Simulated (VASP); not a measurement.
# HC4 in VASP: settings compared, part 2 of 2

VASP 6.6.1. The steps go on from the part before.

### Step 4. Single point, PBEsol

INCAR

```
PREC = Accurate
ENCUT = 520
EDIFF = 1E-6
ISMEAR = -1
SIGMA = 0.05
LREAL = Auto
LASPH = True
NELM = 60
ALGO = Normal
ISIF = 2
LWAVE = False
LCHARG = False
GGA = PS
NELECT = 66.0
NBANDS = 50
```

KPOINTS

```
Automatic mesh
0
Gamma
  4 3 1
```

POSCAR

```
HC4
1.0
    1.7769010000     -1.7769010000      0.0000000000
    0.0000000000      0.0000000000      3.5538030000
  -17.1793100000    -17.1793100000      0.0000000000
C H
16 4
Direct
    0.9634140000      0.9780430000      0.5230400000
    0.0321450000      0.9982460000      0.3254560000
    0.0270860000      0.2658010000      0.6832550000
    0.0552490000      0.2218220000      0.4760500000
    0.0372440000      0.0118800000      0.6285270000
    0.9839560000      0.9963630000      0.4249880000
    0.9918310000      0.2521730000      0.5746070000
    0.9860830000      0.2123630000      0.3726610000
    0.4895110000      0.4681320000      0.6810270000
    0.5376170000      0.4843920000      0.4756250000
    0.4833700000      0.7580140000      0.6334280000
    0.4912290000      0.7541330000      0.4183080000
    0.5083400000      0.4708450000      0.5834770000
    0.4962230000      0.4840260000      0.3688440000
    0.4575150000      0.7450850000      0.5195360000
    0.5225690000      0.7335460000      0.3210560000
    0.0216160000      0.1658810000      0.2813590000
    0.0274350000      0.0477020000      0.7184530000
    0.4777470000      0.7062570000      0.7157930000
    0.5155080000      0.5646670000      0.2816990000
```

Potentials or basis: VASP PAW PBE potentials, release 64 (C, H).

Started as:

```bash
> cat potpaw_PBE.64/C/POTCAR potpaw_PBE.64/H/POTCAR > POTCAR
> mpirun -np 1 vasp_std > vasp.out
```

OUTCAR:

```text
PREC = Accurate
   ENCUT = 520
   EDIFF = 1E-6
   ISMEAR = -1
   LREAL = Auto
   LASPH = True
   NELM = 60
   ISIF = 2
   GGA = PS
   NELECT = 66.0

 ion  position               nearest neighbor table
   1  0.963  0.978  0.523-   4 1.45  15 1.49  15 1.52   7 1.59
   2  0.032  0.998  0.325-  17 1.23   8 1.38  16 1.55  16 1.59
   3  0.027  0.266  0.683-  18 1.15   9 1.37   9 1.53   5 1.61
   4  0.055  0.222  0.476-   1 1.45   6 1.49  10 1.53  10 1.60
   5  0.037  0.012  0.629-  11 1.44   7 1.57   3 1.61  11 1.66
   6  0.984  0.996  0.425-   8 1.49   4 1.49  12 1.52  12 1.55
[... 8 lines left out ...]
  15  0.458  0.745  0.520-  10 1.43   1 1.49   1 1.52  13 1.84
  16  0.523  0.734  0.321-  20 1.13  14 1.46   2 1.55   2 1.59
  17  0.022  0.166  0.281-   2 1.23
  18  0.027  0.048  0.718-   3 1.15
  19  0.478  0.706  0.716-   9 1.20
  20  0.516  0.565  0.282-  16 1.13

  LATTYP: Found a simple orthorhombic cell.
 ALAT       =     2.5129174932
 B/A-ratio  =     1.4142139603
 C/A-ratio  =     9.6681300759

  Lattice vectors:

[... 199 lines left out ...]
 cond. band min:     -12.9325262251   @ k =   0.2500   0.3333   0.0000
 fundamental gap:      0.0458495568
 Fermi energy:       -12.9660909149

 k-point     1 :       0.0000    0.0000    0.0000
  band No.  band energies     occupation
      1     -33.7846      2.00000
      2     -32.6774      2.00000
      3     -31.7508      2.00000
      4     -29.6103      2.00000
      5     -28.1039      2.00000
      6     -25.7763      2.00000
[... 325 lines left out ...]
     44      -3.3034      0.00000
     45      -3.1496      0.00000
 [bands above 45 left out]

------------------------ aborting loop because EDIFF is reached ----------------------------------------

  FORCE on cell =-STRESS in cart. coord.  units (eV):
  Direction    XX          YY          ZZ          XY          YZ          ZX
  --------------------------------------------------------------------------------------
  -------------------------------------------------------------------------------------
  Total       -7.4298628     -8.2581132      3.4080781     -9.3890467     -0.6006862      2.7763338
  in kB      -54.8654677    -60.9816430     25.1667900    -69.3329672     -4.4357383     20.5017043
  external PRESSURE =     -30.2267736 kB  Pullay stress =       0.0000000 kB

 VOLUME and BASIS-vectors are now :
 -----------------------------------------------------------------------------
  energy-cutoff  :      520.00
  volume of cell :      216.97
      direct lattice vectors                 reciprocal lattice vectors
     1.776901000 -1.776901000  0.000000000     0.281388777 -0.281388777  0.000000000
     0.000000000  0.000000000  3.553803000     0.000000000  0.000000000  0.281388698
   -17.179310000-17.179310000  0.000000000    -0.029104778 -0.029104778  0.000000000

 POSITION                                       TOTAL-FORCE (eV/Angst)
 -----------------------------------------------------------------------------------
     -7.27358    -10.69736      3.47577        -1.047156     -2.501945      0.307859
     -5.53399     -5.64823      3.54757         4.504486      4.194033     -2.692694
    -11.68972    -11.78598      0.94460        -2.982801      3.315126     -2.843667
     -8.08004     -8.27638      0.78831        -0.193021      3.990421      3.432998
    -10.73148    -10.86384      0.04222        -3.257876      0.747158     -1.949998
     -5.55261     -9.04939      3.54088         2.236902      0.258957     -1.662481
[... 12 lines left out ...]
    -11.44792    -13.14574      2.50990        -0.594526     -0.963593     -1.383178
     -3.92339     -5.75540      2.00672         1.003444      0.686386      0.670929
 -----------------------------------------------------------------------------------
    total drift:                                0.002885      0.001664     -0.006648

  FREE ENERGIE OF THE ION-ELECTRON SYSTEM (eV)
  ---------------------------------------------------
  free  energy   TOTEN  =      -152.1776246158 eV

  energy  without entropy=     -152.1365432387  energy(sigma->0) =     -152.15708393
```

OSZICAR:

```text
N       E                     dE             d eps       ncg     rms          rms(c)
DAV:   1     0.362440660481E+03    0.36244E+03   -0.31435E+04   700   0.118E+03
DAV:   2    -0.128962793663E+03   -0.49140E+03   -0.46411E+03   956   0.276E+02
DAV:   3    -0.165804221356E+03   -0.36841E+02   -0.35944E+02   840   0.739E+01
[... 21 lines left out ...]
DAV:  25    -0.152177612990E+03   -0.11378E-04   -0.46361E-07   504   0.359E-03    0.105E-03
DAV:  26    -0.152177621365E+03   -0.83753E-05   -0.23392E-07   528   0.240E-03    0.983E-04
DAV:  27    -0.152177623163E+03   -0.17979E-05   -0.76585E-08   448   0.152E-03    0.475E-04
DAV:  28    -0.152177624365E+03   -0.12019E-05   -0.37489E-08   432   0.110E-03    0.225E-04
DAV:  29    -0.152177624616E+03   -0.25084E-06   -0.18943E-08   416   0.812E-04
   1 F= -.15217762E+03 E0= -.15215708E+03  d E =-.410814E-01
```

stdout:

```text
POSCAR found type information on POSCAR C H
 POSCAR found :  2 types and      20 ions
 scaLAPACK will be used
 -----------------------------------------------------------------------------
|                                                                             |
|                                                                             |
|     You enforced a specific xc type in the INCAR file but a different       |
|     I HOPE YOU KNOW WHAT YOU ARE DOING!                                     |
|                                                                             |
 -----------------------------------------------------------------------------

 LDA part: xc-table for (Slater+PW92), standard interpolation
 POSCAR, INCAR and KPOINTS ok, starting setup
 FFT: planning ... GRIDC
 FFT: planning ... GRID_SOFT
 FFT: planning ... GRID
 WAVECAR not read
 entering main loop
 the old and the new charge density differ
 old charge density:    68.00000 new   66.00000
    0.166E+01
```

Run time: 3.2 min. Hardware: 1 thread of Intel Xeon Platinum 8259CL at 2.50GHz (Skylake/Cascade Lake), shared host; peak memory 0.31 GiB.

Results:

```
Free energy   : -152.1776 eV
Largest force : 6.750 eV/Å
```

Forces in eV/Å, atoms in the order of the input:
```
C   -1.047 -2.502  0.308
C    4.504  4.194 -2.693
C   -2.983  3.315 -2.844
C   -0.193  3.990  3.433
C   -3.258  0.747 -1.950
C    2.237  0.259 -1.662
C   -1.191 -2.445 -1.907
C   -0.227 -0.837  4.987
C    1.447 -4.627  4.697
C    0.579  2.897 -1.357
C    3.937  0.355 -1.358
C   -2.053 -2.709 -2.656
C    1.613  3.802  3.078
C   -1.581 -2.562  0.028
C   -1.253 -4.974  0.109
C    0.253  2.350  0.772
H   -0.384 -0.340 -0.985
H   -0.809 -0.638  0.712
H   -0.595 -0.964 -1.383
H    1.003  0.686  0.671
```

Levels at points of the mesh, in eV from the Fermi level:
```
           k point  band 29  band 30  band 31  band 32  band 33  band 34  band 35  band 36  band 37  band 38
(0.00, 0.00, 0.00)    -0.54    -0.01     0.15     0.79     1.75     1.89     4.83     5.43     6.15     6.32
(0.50, 0.00, 0.00)    -3.95    -3.51    -2.59    -1.88    -1.73    -0.94     4.40     5.30     5.34     6.15
```

Caveat: the k points lie up to 0.63 Å⁻¹ apart; the cell carries a net charge on a neutralising background, which shifts energy and pressure; the cell is charged against a uniform background, so pressure and absolute levels hang on convention; the PAW data sets were made with another functional, which shifts forces and pressure a little.

### Step 5. Single point, revPBE+D3(BJ)

INCAR

```
PREC = Accurate
ENCUT = 520
EDIFF = 1E-6
ISMEAR = -1
SIGMA = 0.05
LREAL = Auto
LASPH = T
NELM = 80
ALGO = Normal
ISIF = 2
LWAVE = F
LCHARG = F
GGA = RE
IVDW = 12
NBANDS = 50
```

KPOINTS

```
regular mesh
0
Gamma
  4 3 1
```

POSCAR is that of step 4.

Started as:

```bash
> cat potpaw_PBE.64/C/POTCAR potpaw_PBE.64/H/POTCAR > POTCAR
> mpirun -np 1 vasp_std > vasp.out
```

It took 2.5 min on 1 thread of Intel Xeon Platinum 8259CL at 2.50GHz (Skylake/Cascade Lake), shared host; peak memory 0.32 GiB.

Results (log left out):

| Property | Result |
| --- | --- |
| Free energy | -154.2665 eV |
| Largest force | 9.103 eV/Å |
| Band gap on the k mesh | 1.33 eV, direct |
| Dispersion energy per atom | -0.305 eV |

Forces on the atoms (eV/Å):
```
C   -0.365 -2.284  1.004
C    4.244  6.029 -4.454
C   -2.517  3.860 -4.847
C   -1.007  4.125  3.555
C   -4.423  1.750 -1.746
C    3.089  0.639 -1.640
C   -1.310 -3.559 -2.894
C   -0.301 -1.786  6.767
C    1.009 -5.068  7.493
C    1.450  3.311 -1.212
C    4.845 -0.589 -2.503
C   -2.703 -3.076 -3.004
C    2.073  5.100  4.190
C   -1.625 -1.845 -1.048
C   -2.189 -6.042 -0.540
C    0.982  1.093  1.666
H   -1.820 -1.903 -1.028
H    0.483  0.711  1.341
H    0.494 -0.027 -2.142
H   -0.409 -0.439  1.041
```

Levels at points of the mesh, in eV from the valence-band top:
```csv
k point,band 32,band 33,band 34,band 35,band 36,band 37
"(0.00, 0.00, 0.00)",-1.33,-0.29,0.00,1.33,1.61,2.80
"(0.50, 0.00, 0.00)",-4.82,-4.27,-3.11,3.06,3.72,3.91
```

Caveat: the k points lie up to 0.63 Å⁻¹ apart; three body term missing; the PAW data sets were made with another functional, which shifts forces and pressure a little.

### Step 6. Single point, PBEsol

INCAR

```
SYSTEM = HC4
PREC = Accurate
ENCUT = 520
EDIFF = 1E-6
ISMEAR = -1
SIGMA = 0.05
LREAL = Auto
LASPH = .TRUE.
NELM = 80
ALGO = Normal
ISIF = 2
LWAVE = .FALSE.
LCHARG = .TRUE.
GGA = PS
LELF = .TRUE.
LVHAR = .TRUE.
NBANDS = 50
```

KPOINTS

```
Automatic mesh
0
G
  4 3 1
  0 0 0
```

POSCAR is that of step 5.

Potentials or basis: VASP PAW PBE potentials, release 64 (C, H).

Started as:

```bash
> cat potpaw_PBE.64/C/POTCAR potpaw_PBE.64/H/POTCAR > POTCAR
> mpirun -np 1 vasp_std > vasp.out
```

Run time: 2.8 min. Hardware: 1 thread of Intel Xeon Platinum 8259CL at 2.50GHz (Skylake/Cascade Lake), shared host; peak memory 0.32 GiB.

Results (log left out):

* Free energy: -162.6245 eV
* Largest force: 8.811 eV/Å
* Band gap on the k mesh: 1.37 eV, direct

Forces in eV/Å, atoms in the order of the input:
```
C   -0.370 -2.253  1.001
C    4.073  5.823 -4.521
C   -2.339  4.005 -4.595
C   -0.989  4.072  3.503
C   -4.416  1.696 -1.703
C    3.061  0.643 -1.624
C   -1.310 -3.545 -2.869
C   -0.275 -1.737  6.678
C    1.146 -4.914  7.223
C    1.438  3.257 -1.219
C    4.752 -0.630 -2.487
C   -2.654 -3.012 -2.949
C    2.014  5.011  4.125
C   -1.566 -1.781 -1.035
C   -2.160 -5.956 -0.503
C    0.799  0.897  1.821
H   -1.723 -1.797 -0.928
H    0.384  0.606  1.149
H    0.418 -0.082 -1.952
H   -0.280 -0.304  0.884
```

Levels at points of the mesh, in eV from the valence-band top:
```tsv
k point	band 32	band 33	band 34	band 35	band 36	band 37
(0.00, 0.00, 0.00)	-1.33	-0.30	0.00	1.37	1.69	2.89
(0.50, 0.00, 0.00)	-4.83	-4.27	-3.13	2.97	3.59	3.80
```

Caveat: the k points lie up to 0.63 Å⁻¹ apart; the PAW data sets were made with another functional, which shifts forces and pressure a little.
